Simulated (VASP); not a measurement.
Band gaps of MgSe (space group Fm-3m) from VASP (PAW), without and with spin-orbit coupling. Semilocal levels are at their own relaxed cell, hybrids and mBJ at PBE's; 0.00 means no gap at that level.

The cell of the LDA run:

```cif
data_Mg4Se4
_chemical_formula_sum 'Mg4 Se4'
_space_group_name_H-M_alt 'Fm-3m'
_space_group_IT_number 225
_space_group_name_Hall '-F 4 2 3'
_cell_length_a 5.38319
_cell_length_b 5.38319
_cell_length_c 5.38319
_cell_angle_alpha 90.000
_cell_angle_beta 90.000
_cell_angle_gamma 90.000
loop_
_atom_site_label
_atom_site_type_symbol
_atom_site_symmetry_multiplicity
_atom_site_Wyckoff_symbol
_atom_site_fract_x
_atom_site_fract_y
_atom_site_fract_z
_atom_site_occupancy
Mg1 Mg 4 a 0.00000 0.00000 0.00000 1
Se1 Se 4 b 0.50000 0.50000 0.50000 1
```
(The calculation used a cell of 2 atoms; values per cell refer to that cell.)

| level | gap without SOC (eV) | gap with SOC (eV) | shift (eV) |
|---|---|---|---|
| LDA | 1.71 | ___ | ___ |

**Question.** Complete the blanks.

**Answer.** 
- LDA, gap with SOC (eV): 1.57
- LDA, shift (eV): -0.14

Only levels that ran to the end are used. Left out are those held back, those with too coarse a band path, GW runs whose mesh misses a band edge, hybrids' fits of cells that aren't cubic and levels without matching references; a question may draw on a part of the rest.

The structure comes from a computed database's MgSe entry (Fm-3m); how it stands against other phases isn't given here. It was relaxed first. Symmetry was kept, so distortions that lower it aren't found.
